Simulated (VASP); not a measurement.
```yaml
crystal:
  lattice:
    - [1.59161, -2.75674, 0.00000]
    - [1.59161, 2.75674, 0.00000]
    - [0.00000, 0.00000, 13.29129]
  atoms:
    - { symbol: Mo, position: [0.33333, 0.66667, 0.25000] }
    - { symbol: Mo, position: [0.66667, 0.33333, 0.75000] }
    - { symbol: S, position: [0.33333, 0.66667, 0.86753] }
    - { symbol: S, position: [0.66667, 0.33333, 0.36753] }
    - { symbol: S, position: [0.66667, 0.33333, 0.13247] }
    - { symbol: S, position: [0.33333, 0.66667, 0.63247] }
```

Computed with PBE GGA, VASP's PBE PAW potentials (set 64) (plane waves; VASP 6.6.1). Numerical set-up: 480 eV cut-off, 12×12×4 Γ-centred mesh, Gaussian smearing of 0.050 eV, potentials Mo_sv S.

Without a dispersion term in the relaxation, distances and binding between the weakly bound layers, chains or molecules are unreliable, and so is what depends on them.

Each row applies one change to this cell, which was relaxed at other settings and keeps the small stress of the first row; at a fixed cut-off the stress holds a Pulay part, so it need not integrate to ΔE exactly. Stress is in GPa, positive when the cell is compressed; gaps are those on the k-mesh, and 0.00 means metallic.

```
change                                            ΔE (meV/atom)    σxx    σyy   σzz  largest shear component, with its sign (GPa)  largest force (eV/Å)  gap (eV)
------------------------------------------------  -------------  -----  -----  ----  --------------------------------------------  --------------------  --------
none                                                        0.0   0.19   0.19  0.40                                          0.00                 0.016      1.24
isotropic strain of +0.5 % with the ions relaxed            0.0  -1.00  -1.00  0.43                                          0.00                 0.000      1.14
isotropic strain of -1.0 % with the ions relaxed            4.7   2.90   2.90  0.77                                          0.00                 0.000      1.24
isotropic strain of +1.5 % with the ions relaxed            4.7  -3.28  -3.28  0.28                                          0.00                 0.000      0.96
isotropic strain of -1.5 % with the ions relaxed            9.6   4.33   4.33  0.91                                          0.00                 0.000      1.24
isotropic strain of +2.0 % with the ions relaxed            9.2  -4.34  -4.34  0.22                                          0.00                 0.000      0.88
isotropic strain of -2.0 % with the ions relaxed           16.3   5.84   5.84  1.08                                          0.00                 0.000      1.23
isotropic strain of +2.5 % with the ions relaxed           15.1  -5.34  -5.34  0.17                                          0.00                 0.000      0.80
isotropic strain of -2.5 % with the ions relaxed           24.8   7.44   7.44  1.28                                          0.00                 0.000      1.22
isotropic strain of +3.0 % with the ions relaxed           22.3  -6.30  -6.30  0.13                                          0.00                 0.000      0.71
isotropic strain of -3.0 % with the ions relaxed           35.2   9.11   9.11  1.50                                          0.00                 0.000      1.21
```

Failed runs are left out, and for metals the shear rows, which the mesh's noise covers.

The compound is MoS2 in the 2H layered structure.
